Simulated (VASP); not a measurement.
# NaPt (P2_13) in VASP: a series of runs, part 2 of 2

VASP 6.6.1. The steps go on from the part before.

**3. Single point, r2SCAN**

This run uses another cell than the first one, of 17.64 Å³/atom.

The input, POSCAR:

```
NaPt
1.0
    5.2066118954      0.0000000000      0.0000000000
    0.0000000000      5.2066118954      0.0000000000
    0.0000000000      0.0000000000      5.2066118954
Na Pt
4 4
Direct
    0.1537055464      0.1537055464      0.1537055464
    0.3462944536      0.8462944536      0.6537055464
    0.6537055464      0.3462944536      0.8462944536
    0.8462944536      0.6537055464      0.3462944536
    0.8569264252      0.8569264252      0.8569264252
    0.6430735748      0.1430735748      0.3569264252
    0.3569264252      0.6430735748      0.1430735748
    0.1430735748      0.3569264252      0.6430735748
```

The input, INCAR.step1:

```
ALGO = Normal
EDIFF = 1E-4
ENCUT = 520
GGA = PE
ISMEAR = 0
LASPH = T
LCHARG = F
LREAL = F
LWAVE = T
NBANDS = 44
NELM = 60
PREC = Accurate
SIGMA = 0.1
```

The input, INCAR.step2:

```
ALGO = Normal
EDIFF = 1E-6
ENCUT = 520
ISIF = 2
ISMEAR = 0
ISTART = 1
LASPH = T
LCHARG = T
LELF = T
LMIXTAU = T
LREAL = F
LVHAR = T
LWAVE = F
METAGGA = R2SCAN
NBANDS = 44
NELM = 60
PREC = Accurate
SIGMA = 0.1
```

The input, KPOINTS:

```
k-points
0
Gamma
  4 4 4
```

Potentials or basis: VASP PAW PBE potentials, release 64 (Na_pv, Pt).

On the command line:

```
> cat potpaw_PBE.64/Na_pv/POTCAR potpaw_PBE.64/Pt/POTCAR > POTCAR
> cp INCAR.step1 INCAR
> mpirun -np 1 vasp_std > vasp.out
> cp INCAR.step2 INCAR
> mpirun -np 1 vasp_std > vasp.out
```

OUTCAR:

```text
EDIFF = 1E-6
   ENCUT = 520
   ISIF = 2
   ISMEAR = 0
   ISTART = 1
   LASPH = T
   LREAL = F
   METAGGA = R2SCAN
   NELM = 60
   PREC = Accurate

 ion  position               nearest neighbor table
   1  0.154  0.154  0.154-   5 2.68   6 2.76   7 2.76   8 2.76   8 2.86   7 2.86   6 2.86
   2  0.346  0.846  0.654-   6 2.68   5 2.76   7 2.76   8 2.76   8 2.86   7 2.86   5 2.86
   3  0.654  0.346  0.846-   7 2.68   6 2.76   5 2.76   8 2.76   5 2.86   6 2.86   8 2.86
   4  0.846  0.654  0.346-   8 2.68   6 2.76   7 2.76   5 2.76   5 2.86   6 2.86   7 2.86
   5  0.857  0.857  0.857-   1 2.68   2 2.76   3 2.76   4 2.76   4 2.86   3 2.86   2 2.86   6 3.20
                             7 3.20   6 3.20   7 3.20   8 3.20   8 3.20
[... 722 lines left out ...]
  in kB        0.0018785      0.0018785      0.0018785     -0.0000000      0.0000000      0.0000000
  external PRESSURE =       0.0018785 kB  Pullay stress =       0.0000000 kB

 VOLUME and BASIS-vectors are now :
 -----------------------------------------------------------------------------
  energy-cutoff  :      520.00
  volume of cell :      141.15
      direct lattice vectors                 reciprocal lattice vectors
     5.206611895  0.000000000  0.000000000     0.192063480  0.000000000  0.000000000
     0.000000000  5.206611895  0.000000000     0.000000000  0.192063480  0.000000000
     0.000000000  0.000000000  5.206611895     0.000000000  0.000000000  0.192063480

 POSITION                                       TOTAL-FORCE (eV/Angst)
 -----------------------------------------------------------------------------------
      0.80029      0.80029      0.80029        -0.036101     -0.036101     -0.036101
      1.80302      4.40633      3.40359         0.036101      0.036101     -0.036101
      3.40359      1.80302      4.40633        -0.036101      0.036101      0.036101
      4.40633      3.40359      1.80302         0.036101     -0.036101      0.036101
      4.46168      4.46168      4.46168        -0.003376     -0.003376     -0.003376
      3.34823      0.74493      1.85838         0.003376      0.003376     -0.003376
      1.85838      3.34823      0.74493        -0.003376      0.003376      0.003376
      0.74493      1.85838      3.34823         0.003376     -0.003376      0.003376
 -----------------------------------------------------------------------------------
    total drift:                               -0.000000     -0.000000     -0.000000

  FREE ENERGIE OF THE ION-ELECTRON SYSTEM (eV)
  ---------------------------------------------------
  free  energy   TOTEN  =      -218.5024097806 eV

  energy  without entropy=     -218.4643254177  energy(sigma->0) =     -218.48336760
```

It took 1.7 min on 1 thread of Intel Xeon 6975P-C (Granite Rapids), shared host; peak memory 0.27 GiB.

Results:

```yaml
Free_energy: -218.5024 eV
Pressure: 0.0 GPa
Largest_force: 0.063 eV/Å
Band_gap_on_the_k_mesh: zero (bands 34 and 35 overlap by 0.91 eV)
```

Forces in eV/Å, atoms in the order of the input:
```
Na  -0.036 -0.036 -0.036
Na   0.036  0.036 -0.036
Na  -0.036  0.036  0.036
Na   0.036 -0.036  0.036
Pt  -0.003 -0.003 -0.003
Pt   0.003  0.003 -0.003
Pt  -0.003  0.003  0.003
Pt   0.003 -0.003  0.003
```

Levels at points of the mesh, in eV from the Fermi level:
| k point | band 31 | band 32 | band 33 | band 34 | band 35 | band 36 | band 37 | band 38 |
| --- | --- | --- | --- | --- | --- | --- | --- | --- |
| (0.00, 0.00, 0.00) | -0.88 | -0.28 | -0.28 | 0.79 | 0.79 | 0.79 | 3.67 | 3.67 |
| (0.50, 0.00, 0.00) | -0.60 | -0.60 | -0.06 | -0.06 | 2.34 | 2.34 | 2.92 | 2.92 |
| (0.50, 0.50, 0.00) | -0.80 | -0.80 | -0.30 | -0.30 | -0.11 | -0.11 | 4.11 | 4.11 |
| (0.50, 0.50, 0.50) | -0.70 | -0.70 | 0.22 | 0.22 | 0.22 | 0.22 | 2.15 | 2.15 |

Caveat: the PAW data sets were made with another functional, which shifts forces and pressure a little; spin-orbit coupling is left out, which moves the levels of the heavy elements.

**4. Single point, r2SCAN**

This run uses another cell than the first one, of 17.64 Å³/atom.

POSCAR is that of step 3.

The input, INCAR.step1:

```
PREC = Accurate
ENCUT = 520
ISMEAR = 0
SIGMA = 0.1
LREAL = F
LASPH = T
NELM = 80
NBANDS = 44
GGA = PE
ALGO = Normal
EDIFF = 1E-4
LWAVE = T
LCHARG = F
```

The input, INCAR.step2:

```
PREC = Accurate
ENCUT = 520
EDIFF = 1E-6
ISMEAR = 0
SIGMA = 0.1
LREAL = F
LASPH = T
NELM = 80
ALGO = Normal
ISIF = 2
LWAVE = F
LCHARG = F
METAGGA = R2SCAN
LMIXTAU = T
NBANDS = 44
ISTART = 1
```

The input, KPOINTS:

```
Automatic mesh
0
Gamma
  8 8 8
```

On the command line:

```
> cat potpaw_PBE.64/Na_pv/POTCAR potpaw_PBE.64/Pt/POTCAR > POTCAR
> cp INCAR.step1 INCAR
> mpirun -np 1 vasp_std > vasp.out
> cp INCAR.step2 INCAR
> mpirun -np 1 vasp_std > vasp.out
```

It took 6.2 min on 1 thread of Intel Xeon 6975P-C (Granite Rapids), shared host; peak memory 0.39 GiB.

The run converged. Its results:

| Item | Value |
| --- | --- |
| Free energy | -218.5287 eV |
| Pressure | -0.1 GPa |
| Largest force | 0.067 eV/Å |
| Band gap on the k mesh | zero (bands 34 and 35 overlap by 0.93 eV) |

Forces in eV/Å, atoms in the order of the input:
```
Na  -0.039 -0.039 -0.039
Na   0.039  0.039 -0.039
Na  -0.039  0.039  0.039
Na   0.039 -0.039  0.039
Pt  -0.010 -0.010 -0.010
Pt   0.010  0.010 -0.010
Pt  -0.010  0.010  0.010
Pt   0.010 -0.010  0.010
```

Levels at points of the mesh, in eV from the Fermi level:
```
           k point  band 32  band 33  band 34  band 35  band 36  band 37
(0.00, 0.00, 0.00)    -0.33    -0.33     0.75     0.75     0.75     3.62
(0.50, 0.00, 0.00)    -0.65    -0.10    -0.10     2.29     2.29     2.88
(0.50, 0.50, 0.00)    -0.84    -0.34    -0.34    -0.16    -0.16     4.06
(0.50, 0.50, 0.50)    -0.75     0.17     0.17     0.17     0.17     2.11
```

Caveat: the PAW data sets were made with another functional, which shifts forces and pressure a little; spin-orbit coupling is left out, which moves the levels of the heavy elements.

**5. The runs side by side**

```tsv
cell	k mesh	gap on the mesh (eV)	pressure (GPa)	largest force (eV/Å)
a = 5.096 Å, 8 atoms, atomic positions A	4 × 4 × 4	none	6.0	1.17
a = 5.207 Å, 8 atoms, atomic positions B	4 × 4 × 4	none	0.0	0.06
a = 5.207 Å, 8 atoms, atomic positions B	8 × 8 × 8	none	-0.1	0.07
```

Alike in all rows: task single point; level r2SCAN; potentials or basis VASP PAW PBE potentials, release 64 (Na_pv, Pt); no spin polarisation; cutoff (eV) 520; smearing gaussian 0.1 eV.

Caveats: the PAW data sets were made with another functional, which shifts forces and pressure a little; spin-orbit coupling is left out, which moves the levels of the heavy elements; the cell stands under pressure (at least some runs).

Absolute energies hang on the potentials; compare differences alone.
